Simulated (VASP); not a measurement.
A cell of KI (rock salt) near equilibrium:

```xyz
2
Lattice="0.0000 3.5101 3.5101 3.5101 0.0000 3.5101 3.5101 3.5101 0.0000" Properties=species:S:1:pos:R:3 pbc="T T T"
K      0.0000     0.0000     0.0000
I      3.5101     3.5101     3.5101
```

The numbers are results of PBEsol GGA, VASP's PBE PAW potentials (set 64) (plane waves; VASP), not measurements.

Unless said otherwise, spin-orbit coupling is left out, though it shifts the bands of the heavy elements here.

| run | ΔE (meV/atom) | σxx | σyy | σzz | largest shear component, with its sign (GPa) | gap (eV) |
|---|---|---|---|---|---|---|
| as it is | 0.0 | -0.03 | -0.03 | -0.03 | 0.00 | 3.86 |
| after one change | 3.2 | -0.13 | -0.73 | -0.13 | 0.00 | 3.79 |
Stress is in GPa, positive when the cell is compressed; gaps are those on the k-mesh, and 0.00 means metallic.

### Question
What was changed between the two runs?
A. biaxial strain of -4.0 % in the xy plane
B. biaxial strain of +0.5 % in the xz plane
C. uniaxial strain of +3.0 % along y
D. isotropic strain of -3.0 %

### Answer
C, uniaxial strain of +3.0 % along y

The compound is KI in the rock salt structure.
